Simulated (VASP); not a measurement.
CF4, in a box:

```
C F
1.0
    12.54301    0.00000    0.00000
     0.00000   13.04301    0.00000
     0.00000    0.00000   13.54301
C F
1 4
Direct
  0.50000 0.50383 0.50000
  0.41086 0.46978 0.45567
  0.48034 0.52030 0.59630
  0.57752 0.43330 0.49064
  0.53129 0.59195 0.45739
```

Base run:

```yaml
Program: VASP 6.6.1
Functional: optB86b-vdW
Potentials_or_basis: VASP PAW PBE potentials, release 64 (C, F)
Cutoff: 400 eV
k_mesh: 1 × 1 × 1
Occupations: gaussian, width 0.01 eV
Spin: no spin polarisation
```

Its results: gap between the frontier levels 9.65 eV; largest force 0.090 eV/Å.

After a change of settings the same cell gave: gap between the frontier levels 9.76 eV; largest force 0.100 eV/Å. Which change was it?
A. functional from optB86b-vdW to PBE
B. functional from optB86b-vdW to LDA; potentials or basis from VASP PAW PBE potentials, release 64 (C, F) to VASP PAW LDA potentials, release 64 (C, F)
C. functional from optB86b-vdW to PBEsol
D. functional from optB86b-vdW to rev-vdW-DF2

D.

Caveats: the PAW data sets were made with another functional, which shifts forces and pressure a little.

Cost: 10 timed runs behind this (inputs of 5 atoms) took 13 s to 5.6 min of wall time each (median 21 s), on 4 MPI ranks of Intel Xeon 6975P-C (Granite Rapids). For example: LDA single point, 13 s; optB86b-vdW single point, 5.6 min. The times give a sense of scale, and aren't a controlled comparison. The hosts were shared with other jobs, which can slow a run.
